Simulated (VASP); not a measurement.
Input for VASP

POSCAR:
```
Cd
1
    1.5198000000    -2.6323710000     0.0000000000
    1.5198000000     2.6323710000     0.0000000000
    0.0000000000     0.0000000000     5.7324000000
Cd
2
Selective dynamics
Direct
  0.3633147372   0.7156430204   0.2500000000 F F F
  0.6666670000   0.3333330000   0.7500000000 F F F
```

### INCAR
```
SYSTEM = Cd
PREC = Accurate
ENCUT = 400
EDIFF = 1E-6
NELM = 100
ALGO = Normal
LREAL = .FALSE.
LASPH = .TRUE.
ISMEAR = 1
SIGMA = 0.1
GGA = PE
LMAXMIX = 4
LWAVE = .FALSE.
LCHARG = .FALSE.
ISIF = 2
IBRION = 2
NSW = 40
EDIFFG = -0.01
```

### KPOINTS
```
Automatic mesh
0
Gamma
10 10 5
0 0 0
```

POTCAR, in this order: Cd (PBE.64 set). Program: vasp_std.

Q: What happens when VASP runs on this input?

A: There is a fault: selective dynamics freezes every atom. The run ends without an error. Against the sound run, the energy per atom (σ→0) increases by 0.001 eV/atom; the pressure rises by 0.05 GPa; the largest force increases by 0.027 eV/Å.

### standard output
```
 POSCAR found type information on POSCAR Cd
 POSCAR found :  1 types and       2 ions
 Reading from existing POTCAR
 Reading from existing POTCAR
 LDA part: xc-table for (Slater+PW92), standard interpolation
 POSCAR, INCAR and KPOINTS ok, starting setup
 WAVECAR not read
 entering main loop
       N       E                     dE             d eps       ncg     rms          rms(c)
DAV:   1     0.140251658817E+03    0.14025E+03   -0.11578E+04  5016   0.122E+03
DAV:   2     0.128577242009E+01   -0.13897E+03   -0.13661E+03  5152   0.339E+02
DAV:   3    -0.158525346249E+01   -0.28710E+01   -0.28672E+01  6120   0.581E+01
DAV:   4    -0.158841143601E+01   -0.31580E-02   -0.31579E-02  5872   0.166E+00
DAV:   5    -0.158842042981E+01   -0.89938E-05   -0.89939E-05  6216   0.825E-02    0.395E+00
DAV:   6    -0.150383626293E+01    0.84584E-01   -0.25781E-01  5200   0.639E+00    0.323E+00
DAV:   7    -0.150019264767E+01    0.36436E-02   -0.27273E-02  5576   0.166E+00    0.158E+00
DAV:   8    -0.150066825903E+01   -0.47561E-03   -0.32661E-03  5400   0.808E-01    0.881E-02
DAV:   9    -0.150072252480E+01   -0.54266E-04   -0.31641E-05  6424   0.633E-02    0.315E-02
DAV:  10    -0.150075852856E+01   -0.36004E-04   -0.33978E-05  5496   0.674E-02    0.294E-03
DAV:  11    -0.150075845795E+01    0.70619E-07   -0.23525E-08  3680   0.145E-03
   1 F= -.15007585E+01 E0= -.15006667E+01  d E =-.150076E+01
 curvature:   0.00 expect dE= 0.000E+00 dE for cont linesearch  0.000E+00
 trial: gam= 0.00000 g(F)=  0.000E+00 g(S)=  0.000E+00 ort = 0.000E+00 (trialstep = 0.100E+01)
 search vector abs. value=  0.100E-09
 reached required accuracy - stopping structural energy minimisation
```

File OUTCAR:
```
------------------------ aborting loop because EDIFF is reached ----------------------------------------
  FORCE on cell =-STRESS in cart. coord.  units (eV):
  Direction    XX          YY          ZZ          XY          YZ          ZX
  --------------------------------------------------------------------------------------
  Total       -0.2305755     -0.2001582     -0.3640785     -0.0400028      0.0000000      0.0000000
  in kB       -8.0542253     -6.9917187    -12.7176112     -1.3973365      0.0000000      0.0000000
  external PRESSURE =      -9.2545184 kB  Pullay stress =       0.0000000 kB
  volume of cell :       45.87
      direct lattice vectors                 reciprocal lattice vectors
     1.519800000 -2.632371000  0.000000000     0.328990657 -0.189942831  0.000000000
     1.519800000  2.632371000  0.000000000     0.328990657  0.189942831  0.000000000
     0.000000000  0.000000000  5.732400000     0.000000000  0.000000000  0.174447003
 POSITION                                       TOTAL-FORCE (eV/Angst)
 -----------------------------------------------------------------------------------
      1.63980      0.92746      1.43310        -0.028700     -0.013683     -0.000000
      1.51980     -0.87746      4.29930         0.028700      0.013683      0.000000
 -----------------------------------------------------------------------------------
    total drift:                               -0.000018      0.000002     -0.000000
  FREE ENERGIE OF THE ION-ELECTRON SYSTEM (eV)
  ---------------------------------------------------
  free  energy   TOTEN  =        -1.5007584579 eV

  energy  without entropy=       -1.5004830414  energy(sigma->0) =       -1.50066665

 reached required accuracy - stopping structural energy minimisation
```
(Selected blocks of OUTCAR.)

To mend it, correct POSCAR.
File POSCAR:
```
Cd
1
    1.5198000000    -2.6323710000     0.0000000000
    1.5198000000     2.6323710000     0.0000000000
    0.0000000000     0.0000000000     5.7324000000
Cd
2
Direct
  0.3633147372   0.7156430204   0.2500000000
  0.6666670000   0.3333330000   0.7500000000
```
The mended run (PBE GGA, plane waves, VASP's PBE PAW potentials (set 64)) converges, and its OSZICAR ends with
```
   6 F= -.15027778E+01 E0= -.15026591E+01  d E =-.201938E-02
```

The compound is Cd in the hcp structure. The cell was not relaxed at this level, atoms are displaced from their ideal sites.
